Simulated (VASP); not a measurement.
All values below come from PBEsol GGA, VASP's PBE PAW potentials (set 64) (plane waves; VASP 6.6.1). For the alloy's cell: Settings: 400 eV cut-off, 4×4×8 Γ-centred mesh, tetrahedra with Blöchl corrections, potentials Zn S Cd.

| end member | E (eV/atom) | V (Å³/atom) | gap (eV) |
|---|---|---|---|
| CdS (zinc blende) | -3.4060 | 24.72 | 1.01 |
| ZnS (zinc blende) | -3.7936 | 19.20 | 2.09 |

An ordered cell with a fraction 0.25 of the second end member relaxes to

```cif
data_Cd6S8Zn2
_chemical_formula_sum 'Zn2 S8 Cd6'
_space_group_name_H-M_alt 'Amm2'
_space_group_IT_number 38
_space_group_name_Hall 'A 2 -2'
_cell_length_a 4.02847
_cell_length_b 8.07696
_cell_length_c 11.42905
_cell_angle_alpha 90.000
_cell_angle_beta 90.000
_cell_angle_gamma 90.000
loop_
_atom_site_label
_atom_site_type_symbol
_atom_site_symmetry_multiplicity
_atom_site_Wyckoff_symbol
_atom_site_fract_x
_atom_site_fract_y
_atom_site_fract_z
_atom_site_occupancy
Zn1 Zn 2 a 0.00000 0.00000 0.99960 1
S1 S 2 b 0.50000 0.50000 0.38743 1
S2 S 4 d 0.00000 0.23666 0.11821 1
S3 S 2 b 0.50000 0.50000 0.87483 1
Cd1 Cd 4 e 0.50000 0.25305 0.24989 1
Cd2 Cd 2 a 0.00000 0.00000 0.50194 1
```
(The calculation used a cell of 8 atoms; values per cell refer to that cell.)

### Question
Estimate the mixing energy, the deviation from a linear volume and the gap.

### Answer
Its energy is -3.4840 eV/atom, so the mixing energy is 19 meV/atom. The volume of 23.24 Å³/atom lies -0.4 % from the linear mean. The gap is 1.12 eV against a linear mean of 1.28 eV, a bowing parameter of 0.9 eV for this ordering.
